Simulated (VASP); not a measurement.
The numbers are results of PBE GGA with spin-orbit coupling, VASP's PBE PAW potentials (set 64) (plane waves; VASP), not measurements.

VASP input:

INCAR:
```
SYSTEM = Sr3AsN
PREC = Accurate; ENCUT = 520; LREAL = .FALSE.
LASPH = .TRUE.
EDIFF = 1E-6; NELM = 100; ALGO = Normal
LMAXMIX = 4
ISMEAR = 0; SIGMA = 0.05
GGA = PE; GGA_COMPAT = .FALSE.
MAGMOM = 15*0; LSORBIT = .TRUE.
ISIF = 2
LWAVE = .FALSE.; LCHARG = .FALSE.
```

### POSCAR
```
Sr3AsN
1
    5.0956700000     0.0000000000     0.0000000000
    0.0000000000     5.0956700000     0.0000000000
    0.0000000000     0.0000000000     5.0956700000
Sr As N
3 1 1
Direct
  0.0000000000   0.5000000000   0.5000000000
  0.5000000000   0.0000000000   0.5000000000
  0.5000000000   0.5000000000   0.0000000000
  0.0000000000   0.0000000000   0.0000000000
  0.5000000000   0.5000000000   0.5000000000
```

File KPOINTS:
```
Automatic mesh
0
Gamma
4 4 4
0 0 0
```

POTCAR, in this order: Sr_sv As N (PBE.64 set). Program: vasp_ncl.

The resulting files:

OSZICAR:
```
       N       E                     dE             d eps       ncg     rms          rms(c)
DAV:   1     0.268467238236E+03    0.26847E+03   -0.19295E+04   960   0.151E+03
DAV:   2    -0.215853925533E+01   -0.27063E+03   -0.26211E+03  1184   0.342E+02
DAV:   3    -0.268508098920E+02   -0.24692E+02   -0.24565E+02  1312   0.857E+01
DAV:   4    -0.281676368500E+02   -0.13168E+01   -0.13136E+01  1440   0.194E+01
DAV:   5    -0.282384710131E+02   -0.70834E-01   -0.70812E-01  1360   0.318E+00    0.394E+01
DAV:   6    -0.226261203223E+02    0.56124E+01   -0.35403E+01  1096   0.237E+01    0.397E+01
DAV:   7    -0.226997629849E+02   -0.73643E-01   -0.40996E+00  1184   0.994E+00    0.236E+01
DAV:   8    -0.226734695574E+02    0.26293E-01   -0.25487E+00  1160   0.617E+00    0.535E+00
DAV:   9    -0.225189934690E+02    0.15448E+00   -0.59318E-01  1256   0.309E+00    0.208E+00
DAV:  10    -0.225190205770E+02   -0.27108E-04   -0.16781E-01  1280   0.146E+00    0.924E-01
DAV:  11    -0.225233196204E+02   -0.42990E-02   -0.38132E-02  1168   0.711E-01    0.417E-01
DAV:  12    -0.225208276127E+02    0.24920E-02   -0.89461E-03  1184   0.387E-01    0.194E-01
DAV:  13    -0.225207301572E+02    0.97455E-04   -0.37866E-03  1280   0.216E-01    0.372E-02
DAV:  14    -0.225207522308E+02   -0.22074E-04   -0.16895E-04  1192   0.580E-02    0.224E-02
DAV:  15    -0.225207593690E+02   -0.71383E-05   -0.45070E-05  1216   0.257E-02    0.126E-02
DAV:  16    -0.225207576404E+02    0.17286E-05   -0.60006E-06   904   0.105E-02    0.808E-03
DAV:  17    -0.225207569735E+02    0.66699E-06   -0.15319E-05   944   0.137E-02    0.475E-03
DAV:  18    -0.225207567839E+02    0.18956E-06   -0.15420E-06   872   0.555E-03
   1 F= -.22520757E+02 E0= -.22520757E+02  d E =-.375788E-10  mag=    -0.0000    -0.0000     0.0000
```

File OUTCAR:
```
------------------------ aborting loop because EDIFF is reached ----------------------------------------
  FORCE on cell =-STRESS in cart. coord.  units (eV):
  Direction    XX          YY          ZZ          XY          YZ          ZX
  --------------------------------------------------------------------------------------
  Total        0.6571670      0.6571670      0.6571670     -0.0000000      0.0000000     -0.0000000
  in kB        7.9576059      7.9576059      7.9576059     -0.0000000      0.0000000     -0.0000000
  external PRESSURE =       7.9576059 kB  Pullay stress =       0.0000000 kB
  volume of cell :      132.31
      direct lattice vectors                 reciprocal lattice vectors
     5.095670000  0.000000000  0.000000000     0.196245047  0.000000000  0.000000000
     0.000000000  5.095670000  0.000000000     0.000000000  0.196245047  0.000000000
     0.000000000  0.000000000  5.095670000     0.000000000  0.000000000  0.196245047
  FREE ENERGIE OF THE ION-ELECTRON SYSTEM (eV)
  ---------------------------------------------------
  free  energy   TOTEN  =       -22.5207567839 eV

  energy  without entropy=      -22.5207567839  energy(sigma->0) =      -22.52075678

 Ion:    1  E_soc:     -0.1767299

 Ion:    2  E_soc:     -0.1767299

 Ion:    3  E_soc:     -0.1767299

 Ion:    4  E_soc:     -0.0247139

 Ion:    5  E_soc:     -0.0001709
```
(Selected blocks of OUTCAR.)

The structure comes from a computed database's Sr3AsN entry (Pm-3m); how it stands against other phases isn't given here. The cell was not relaxed at this level. The run is one of a series of settings (GGA_COMPAT = .FALSE., LSORBIT = .TRUE., MAGMOM = 0 0 0 0 0 0 0 0 0 0 0 0 0 0 0, program vasp_ncl against the base run), some of them coarse on purpose.
